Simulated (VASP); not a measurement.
Level of theory: PBE GGA with D3 dispersion (zero damping), VASP's PBE PAW potentials (set 64) (plane waves; VASP).

Input for VASP

KPOINTS:
```
Automatic mesh
0
Gamma
16 16 16
0 0 0
```

POSCAR:
```
NbN
1.0
  0.0000000000   2.1937566423   2.1937566423
  2.1937566423   0.0000000000   2.1937566423
  2.1937566423   2.1937566423   0.0000000000
Nb N
1 1
Cartesian
  0.0000000000   0.0000000000   0.0000000000
  2.1937566423   2.1937566423   2.1937566423
```

### INCAR
```
! general
SYSTEM =NbN
PREC   =Accurate
ENCUT  =520
LREAL  =.False.
LASPH  =.True.   ! aspherical one-centre terms

! electronic loop
EDIFF  =1E-7
NELM   =100
ALGO   =Normal
LMAXMIX=4   ! l cut-off of mixed one-centre charges

! smearing
ISMEAR =-5   ! tetrahedra, Bloechl

! functional
GGA    =PE
IVDW   =11   ! D3, zero damping

! ions
ISIF   =2

! output
LWAVE  =.False.
LCHARG =.True.
LORBIT =11   ! lm-projected
NEDOS  =601
```

POTCAR, in this order: Nb_sv N (PBE.64 set). Program: vasp_std.

Task: Estimate the energy per atom (σ→0), dispersion energy, band gap (on the k-mesh).

Result: 
energy per atom (σ→0): -10.625 eV/atom
dispersion energy: -724 meV
band gap (on the k-mesh): none (metal, semimetal or under 0.01 eV)

**OSZICAR**
```
...
DAV:  10    -0.205261629674E+02   -0.16701E-03   -0.22089E-03  5351   0.610E-01    0.169E-01
DAV:  11    -0.205260650069E+02    0.97960E-04   -0.73268E-04  4820   0.271E-01    0.373E-02
DAV:  12    -0.205260625366E+02    0.24703E-05   -0.40564E-05  5216   0.782E-02    0.791E-03
DAV:  13    -0.205260629787E+02   -0.44208E-06   -0.24269E-06  6270   0.206E-02    0.798E-03
DAV:  14    -0.205260635936E+02   -0.61488E-06   -0.31156E-07  4247   0.816E-03    0.178E-03
DAV:  15    -0.205260634579E+02    0.13568E-06   -0.29425E-08  2385   0.294E-03    0.427E-04
DAV:  16    -0.205260634093E+02    0.48621E-07   -0.52033E-09  2190   0.100E-03
   1 F= -.21249739E+02 E0= -.21249739E+02  d E =0.000000E+00
```

The compound is NbN in the rock salt structure, the cubic δ form, which competes with hexagonal ones. It was relaxed first. VASP warned that the highest band is occupied, so more bands are needed.
